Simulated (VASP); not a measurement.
Method: r2SCAN meta-GGA, VASP's PBE PAW potentials (set 64) (plane waves; VASP).

Gaps are without spin-orbit coupling. MnAl2O4 was run ferromagnetic, though its ground state is antiferromagnetic.

**Question.** Order these relaxed crystals by band gap, smallest first: ZrO2, Fm-3m (225); MnAl2O4, Fd-3m (227); CdSe, F-43m (216); SiO2, P3_221 (154).

**Answer.** CdSe, F-43m (216) (1.04 eV), MnAl2O4, Fd-3m (227) (2.52 eV), ZrO2, Fm-3m (225) (3.87 eV), SiO2, P3_221 (154) (6.58 eV)
